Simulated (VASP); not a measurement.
## ErSi$_{2}$ (space group P6/mmm): computed properties

The numbers are results of r2SCAN meta-GGA, VASP's PBE PAW potentials (set 64) (plane waves; VASP), not measurements.

```json
{
 "space_group": "P6/mmm (191)",
 "cell": "a = b = 4.0434 Å, c = 3.8943 Å, α = β = 90.00°, γ = 120.00°",
 "volume_per_atom": "18.38 Å³/atom",
 "band gap (over mesh and band path)": "none (metal, semimetal or under 0.01 eV)",
 "density": "6.73 g/cm³"
}
```

```cif
data_ErSi2
_chemical_formula_sum 'Er1 Si2'
_space_group_name_H-M_alt 'P 1'
_space_group_IT_number 1
_cell_length_a 4.04335
_cell_length_b 4.04335
_cell_length_c 3.89427
_cell_angle_alpha 90.000
_cell_angle_beta 90.000
_cell_angle_gamma 120.000
loop_
_space_group_symop_operation_xyz
  'x, y, z'
loop_
_atom_site_label
_atom_site_type_symbol
_atom_site_fract_x
_atom_site_fract_y
_atom_site_fract_z
_atom_site_occupancy
Er1 Er 0.00000 0.00000 0.00000 1
Si1 Si 0.66667 0.33333 0.50000 1
Si2 Si 0.33333 0.66667 0.50000 1
```

The 4f electrons are frozen in the core of the lanthanide potential, so 4f levels and their magnetism are missing.

The structure comes from a computed database's ErSi2 entry (P6/mmm); how it stands against other phases isn't given here. Every silicon site is filled, whereas real hexagonal erbium silicide is short of silicon, so this cell is an idealised one and its lattice constants shouldn't be taken for the real material's. It was relaxed first. Symmetry was kept, so distortions that lower it aren't found. With the 4f shell frozen, the number of valence electrons treated is odd (17 per cell), and the run is not spin-polarised, which forces a metal.
